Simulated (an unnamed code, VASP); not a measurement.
# BeInCl3 in two plane-wave programs, part 2 of 3

One calculation is typed for both programs; each brings its own data sets. How far apart do they land? The cell is generated by rule, not measured, and may not be a known phase. The cell is taken from a series of runs on this material, whose earlier steps may have relaxed, scaled, displaced or heated it; both programs get it as it stands.

VASP 6.6.1 and the unnamed code.

So far: The structure; the unnamed code: zone-centre phonons, PBEsol.

### Step 3. VASP: zone-centre phonons, PBEsol

Level of this step: PBEsol; plane waves and PAW (In_d, Be, Cl); invented cell (VASP).

The same cell, functional and mesh now go to VASP, with its own data sets.

Lines of VASP's logs that name or quote its potential files are left out.

INCAR reads:

```
SYSTEM = BeInCl3
PREC = Accurate
ENCUT = 600
EDIFF = 1E-08
NELM = 120
ISMEAR = 0
SIGMA = 0.01
LREAL = .FALSE.
ALGO = Normal
GGA = PS
NBANDS = 24
LORBIT = 11
LWAVE = .FALSE.
LCHARG = .FALSE.
ISIF = 2
IBRION = 8
LEPSILON = .TRUE.
LASPH = .TRUE.
GGA_COMPAT = .FALSE.
EFERMI = MIDGAP
KPAR = 4
```

POSCAR reads:

```
BeInCl3
1.0
    3.4205879430      0.0000000000      0.0000000000
    0.0000000000      4.2328921322      3.9597898830
    0.0000000000     -4.2328921322      3.9597898830
In Be Cl
1 1 3
Direct
    0.0000000000      0.9978223531      0.9978223531
    0.5000000000      0.6023493928      0.6023493928
    0.5000000000      0.5577859097      0.9397195685
    0.5000000000      0.9397195685      0.5577859097
    0.0000000000      0.4531462288      0.4531462288
```

KPOINTS reads:

```
Automatic mesh
0
Gamma
8 4 4
0 0 0
```

The projector-augmented-wave data sets are In_d, Be and Cl (PBE family, release 64).

On the command line:

```bash
$ mpirun -np 4 vasp_std
```

The log of the run:

```text
[banner, memory and clock lines left out]
running    4 mpi-ranks, on    1 nodes
 distrk:  each k-point on    1 cores,    4 groups
 distr:  one band on    1 cores,    1 groups

 POSCAR found type information on POSCAR InBeCl
 POSCAR found :  3 types and       5 ions
|                                                                             |
|               ----> ADVICE to this user running VASP <----                  |
|                                                                             |
|     You enforced a specific xc type in the INCAR file but a different       |
|     [... a line on the potential file left out ...]
|     I HOPE YOU KNOW WHAT YOU ARE DOING!                                     |
|                                                                             |

 LDA part: xc-table for (Slater+PW92), standard interpolation
 POSCAR, INCAR and KPOINTS ok, starting setup
 FFT: planning ... GRIDC
 FFT: planning ... GRID_SOFT
 FFT: planning ... GRID
 WAVECAR not read
 entering main loop
       N       E                     dE             d eps       ncg     rms          rms(c)
DAV:   1     0.343917438350E+03    0.34392E+03   -0.17328E+04  1680   0.165E+03
DAV:   2     0.308477330286E+02   -0.31307E+03   -0.29942E+03  1816   0.395E+02
DAV:   3    -0.169101992678E+02   -0.47758E+02   -0.46295E+02  2160   0.146E+02
DAV:   4    -0.190541022588E+02   -0.21439E+01   -0.21347E+01  2152   0.345E+01
DAV:   5    -0.191429834141E+02   -0.88881E-01   -0.88865E-01  2544   0.690E+00    0.784E+00
DAV:   6    -0.187021630952E+02    0.44082E+00   -0.70918E-01  2640   0.605E+00    0.417E+00
DAV:   7    -0.186367898225E+02    0.65373E-01   -0.42220E-01  2704   0.416E+00    0.167E+00
DAV:   8    -0.186348882816E+02    0.19015E-02   -0.50195E-02  2064   0.152E+00    0.691E-01
DAV:   9    -0.186357141127E+02   -0.82583E-03   -0.46151E-03  2360   0.455E-01    0.304E-01
DAV:  10    -0.186357304881E+02   -0.16375E-04   -0.13363E-03  2176   0.302E-01    0.661E-02
DAV:  11    -0.186357593820E+02   -0.28894E-04   -0.20376E-04  2376   0.925E-02    0.463E-02
DAV:  12    -0.186357593261E+02    0.55931E-07   -0.51455E-05  2160   0.437E-02    0.194E-02
DAV:  13    -0.186357601284E+02   -0.80230E-06   -0.10746E-05  2408   0.248E-02    0.101E-02
DAV:  14    -0.186357601034E+02    0.25022E-07   -0.36186E-06  2608   0.139E-02    0.288E-03
DAV:  15    -0.186357601909E+02   -0.87543E-07   -0.40506E-07  2152   0.475E-03    0.200E-03
DAV:  16    -0.186357602090E+02   -0.18027E-07   -0.75282E-08  2224   0.157E-03    0.549E-04
DAV:  17    -0.186357602076E+02    0.13388E-08   -0.78221E-09  1552   0.643E-04
   1 F= -.18635760E+02 E0= -.18635760E+02  d E =0.000000E+00
 Linear response reoptimize wavefunctions to high precision
DAV:   1    -0.186357602050E+02    0.26284E-08   -0.35351E-09  1800   0.441E-04
DAV:   2    -0.186357602050E+02   -0.33197E-10   -0.69052E-10  1344   0.203E-04
 Linear response G [H, r] |phi>, progress :
  Direction:   1
       N       E                     dE             d eps       ncg     rms
RMM:   1    -0.128130136562E+03   -0.12813E+03    0.41103E+01  3054   0.108E+02
RMM:   2    -0.124323747997E+03    0.38064E+01   -0.22206E+01  3019   0.284E+01
RMM:   3    -0.124645267768E+03   -0.32152E+00   -0.16419E+00  3150   0.968E+00
RMM:   4    -0.124679255147E+03   -0.33987E-01   -0.32972E-01  3162   0.354E+00
RMM:   5    -0.124681346215E+03   -0.20911E-02   -0.43192E-02  3249   0.125E+00
RMM:   6    -0.124681879025E+03   -0.53281E-03   -0.11890E-02  3363   0.579E-01
RMM:   7    -0.124681903494E+03   -0.24469E-04   -0.10704E-03  3355   0.198E-01
RMM:   8    -0.124681949146E+03   -0.45652E-04   -0.39569E-04  3427   0.896E-02
RMM:   9    -0.124681951774E+03   -0.26283E-05   -0.12879E-04  3459   0.456E-02
RMM:  10    -0.124681947242E+03    0.45323E-05   -0.55408E-05  3496   0.229E-02
RMM:  11    -0.124681951218E+03   -0.39761E-05    0.15151E-06  3296   0.111E-02
RMM:  12    -0.124681947774E+03    0.34439E-05   -0.54493E-06  2970   0.571E-03
RMM:  13    -0.124681951227E+03   -0.34524E-05   -0.28777E-05  2717   0.405E-03
RMM:  14    -0.124681949172E+03    0.20543E-05    0.12907E-06  2607   0.323E-03
RMM:  15    -0.124681949997E+03   -0.82532E-06    0.15644E-05  2536   0.288E-03
RMM:  16    -0.124681948940E+03    0.10576E-05    0.13151E-05  2500   0.272E-03
RMM:  17    -0.124681950736E+03   -0.17964E-05    0.68437E-06  2462   0.264E-03
RMM:  18    -0.124681949737E+03    0.99914E-06   -0.14276E-05  2410   0.259E-03
RMM:  19    -0.124681949206E+03    0.53065E-06    0.26392E-05  2382   0.257E-03
 Linear response G [H, r] |phi>, progress :
  Direction:   2
       N       E                     dE             d eps       ncg     rms
RMM:   1    -0.134484207705E+03   -0.13448E+03   -0.64237E+00  3188   0.106E+02
RMM:   2    -0.124357450848E+03    0.10127E+02   -0.18683E+01  2993   0.275E+01
[...]
RMM:  13    -0.890792901786E-02   -0.40860E-08    0.10848E-08  3495   0.416E-05    0.968E-06
 first order change of Fermi-energy  -0.72840E+00
 force on displaced ion       2 direction 3 :   0.000  -0.000 -10.587
 Born effective charge ion    2 direction 3 :   0.000   0.000   1.676
 Linear response progress:
  Degree of freedom:   7/ 12
       N       E                     dE             d eps       ncg     rms          rms(c)
[...]
first order change of Fermi-energy   0.44949E+00
 force on displaced ion       3 direction 2 :   0.000  -7.644   3.509
 Born effective charge ion    3 direction 2 :   0.000  -1.422  -0.218
 Linear response progress:
  Degree of freedom:   9/ 12
       N       E                     dE             d eps       ncg     rms          rms(c)
RMM:   1    -0.213756807558E+00   -0.21376E+00   -0.47994E-03  5092   0.220E+00
RMM:   2    -0.209247038981E+00    0.45098E-02   -0.11945E-02  4360   0.747E-01    0.109E-01
RMM:   3    -0.209584103476E+00   -0.33706E-03   -0.18823E-03  4334   0.308E-01    0.456E-02
RMM:   4    -0.209978584402E+00   -0.39448E-03   -0.45913E-04  4530   0.132E-01    0.185E-02
RMM:   5    -0.209991164853E+00   -0.12580E-04   -0.52364E-05  4681   0.433E-02    0.131E-02
RMM:   6    -0.209958582432E+00    0.32582E-04   -0.93409E-06  4262   0.163E-02    0.263E-03
RMM:   7    -0.209986757539E+00   -0.28175E-04   -0.13233E-06  4556   0.613E-03    0.163E-03
RMM:   8    -0.209989126984E+00   -0.23694E-05   -0.46606E-07  4747   0.298E-03    0.656E-04
RMM:   9    -0.209986875958E+00    0.22510E-05   -0.59502E-08  4625   0.131E-03    0.345E-04
RMM:  10    -0.209986780999E+00    0.94959E-07   -0.15354E-07  4532   0.659E-04    0.105E-04
RMM:  11    -0.209987105073E+00   -0.32407E-06   -0.95293E-08  4647   0.345E-04    0.617E-05
RMM:  12    -0.209987099712E+00    0.53610E-08    0.11505E-08  4925   0.152E-04    0.453E-05
 first order change of Fermi-energy   0.10280E+01
 force on displaced ion       3 direction 3 :   0.000   3.513  -4.067
 Born effective charge ion    3 direction 3 :   0.000  -0.394  -1.433
 Linear response progress:
  Degree of freedom:  10/ 12
       N       E                     dE             d eps       ncg     rms          rms(c)
RMM:   1    -0.189455950488E+00   -0.18946E+00    0.38329E-02  4297   0.200E+00
RMM:   2    -0.188451067789E+00    0.10049E-02   -0.33765E-03  3639   0.316E-01    0.152E-01
RMM:   3    -0.189161426882E+00   -0.71036E-03   -0.51985E-04  3658   0.134E-01    0.725E-02
RMM:   4    -0.189948703852E+00   -0.78728E-03   -0.26782E-04  3551   0.687E-02    0.168E-02
RMM:   5    -0.189880164394E+00    0.68539E-04   -0.30719E-05  4033   0.343E-02    0.342E-03
RMM:   6    -0.189884952492E+00   -0.47881E-05   -0.37227E-06  3987   0.114E-02    0.243E-03
RMM:   7    -0.189893443409E+00   -0.84909E-05   -0.77481E-07  3872   0.445E-03    0.261E-04
RMM:   8    -0.189893254698E+00    0.18871E-06   -0.13333E-07  4178   0.177E-03    0.196E-04
RMM:   9    -0.189891662389E+00    0.15923E-05   -0.17580E-08  4004   0.657E-04    0.397E-05
RMM:  10    -0.189892329378E+00   -0.66699E-06   -0.74544E-09  4057   0.274E-04    0.348E-05
RMM:  11    -0.189892292483E+00    0.36896E-07    0.21423E-08  4276   0.134E-04    0.860E-06
RMM:  12    -0.189892221095E+00    0.71387E-07    0.32991E-09  3955   0.716E-05    0.634E-06
RMM:  13    -0.189892221639E+00   -0.54412E-09   -0.46581E-10  3855   0.513E-05    0.421E-06
 first order change of Fermi-energy   0.17564E-03
 force on displaced ion       5 direction 1 :  -5.008   0.000   0.002
 Born effective charge ion    5 direction 1 :  -1.621   0.000   0.000
 Linear response progress:
  Degree of freedom:  11/ 12
       N       E                     dE             d eps       ncg     rms          rms(c)
RMM:   1    -0.209583641779E+00   -0.20958E+00    0.95742E-05  4956   0.195E+00
RMM:   2    -0.208425038321E+00    0.11586E-02   -0.48331E-03  4308   0.359E-01    0.556E-02
RMM:   3    -0.208521052508E+00   -0.96014E-04   -0.43256E-04  4560   0.127E-01    0.340E-02
RMM:   4    -0.208745645856E+00   -0.22459E-03   -0.76234E-05  4404   0.481E-02    0.118E-02
RMM:   5    -0.208781552366E+00   -0.35907E-04   -0.11481E-05  4647   0.201E-02    0.535E-03
RMM:   6    -0.208764824886E+00    0.16727E-04   -0.21145E-06  4404   0.837E-03    0.114E-03
RMM:   7    -0.208774403827E+00   -0.95789E-05   -0.28513E-07  4612   0.303E-03    0.627E-04
RMM:   8    -0.208772988218E+00    0.14156E-05   -0.26683E-08  4587   0.125E-03    0.138E-04
RMM:   9    -0.208772533659E+00    0.45456E-06    0.14304E-08  4756   0.544E-04    0.757E-05
RMM:  10    -0.208772780755E+00   -0.24710E-06    0.24711E-08  4649   0.235E-04    0.151E-05
RMM:  11    -0.208772742948E+00    0.37806E-07    0.14452E-08  5044   0.108E-04    0.742E-06
RMM:  12    -0.208772720250E+00    0.22699E-07   -0.80137E-08  4751   0.605E-05    0.413E-06
RMM:  13    -0.208772743021E+00   -0.22772E-07    0.49846E-09  4581   0.475E-05    0.158E-06
RMM:  14    -0.208772745827E+00   -0.28057E-08   -0.76279E-08  4160   0.409E-05    0.305E-07
 first order change of Fermi-energy   0.22245E-04
 force on displaced ion       5 direction 2 :   0.000  -2.175   0.000
 Born effective charge ion    5 direction 2 :   0.000  -0.378  -0.000
 Linear response progress:
  Degree of freedom:  12/ 12
       N       E                     dE             d eps       ncg     rms          rms(c)
RMM:   1    -0.211047817248E+00   -0.21105E+00    0.30043E-02  3474   0.203E+00
RMM:   2    -0.209139986542E+00    0.19078E-02   -0.69087E-03  3099   0.517E-01    0.106E-01
RMM:   3    -0.209365180602E+00   -0.22519E-03   -0.98418E-04  2992   0.208E-01    0.459E-02
RMM:   4    -0.209666792854E+00   -0.30161E-03   -0.25127E-04  3147   0.910E-02    0.178E-02
RMM:   5    -0.209693946048E+00   -0.27153E-04   -0.30891E-05  3228   0.328E-02    0.971E-03
RMM:   6    -0.209710820209E+00   -0.16874E-04   -0.51542E-06  3166   0.124E-02    0.274E-03
RMM:   7    -0.209722486097E+00   -0.11666E-04   -0.12859E-06  3185   0.538E-03    0.152E-03
RMM:   8    -0.209715198932E+00    0.72872E-05   -0.15196E-07  2984   0.223E-03    0.423E-04
RMM:   9    -0.209717835668E+00   -0.26367E-05   -0.40237E-08  3259   0.924E-04    0.182E-04
RMM:  10    -0.209717869274E+00   -0.33605E-07   -0.21301E-08  3143   0.440E-04    0.122E-04
RMM:  11    -0.209717788756E+00    0.80517E-07   -0.18643E-08  3299   0.204E-04    0.882E-05
RMM:  12    -0.209717578420E+00    0.21034E-06   -0.22067E-08  3199   0.106E-04    0.160E-05
RMM:  13    -0.209717557917E+00    0.20503E-07   -0.23392E-08  3258   0.674E-05    0.196E-05
RMM:  14    -0.209717570295E+00   -0.12377E-07   -0.70835E-09  3264   0.507E-05    0.132E-05
RMM:  15    -0.209717565650E+00    0.46442E-08   -0.47797E-09  3168   0.432E-05    0.147E-05
 first order change of Fermi-energy   0.50053E-01
 force on displaced ion       5 direction 3 :   0.000   0.000  -7.001
 Born effective charge ion    5 direction 3 :   0.000   0.000  -1.073
 Born effective charges drift removed
 Linear response finished
```

(Continued in part 3 of 3.)

[Lines on the potential files, build, host, timing and source positions are cut from VASP's logs without a mark.]

[Logs are printed without paths, hosts, clocks, repeated set-up lines and the standing remarks that a program may print on its own settings, such as how far it seeks lower states.]

[Hosts, paths, dates, database ids (printed as entryN), source tags and the programs' standing remarks are cut or masked in the printed files.]

[VASP runs that did not converge can be left out without a line of their own.]
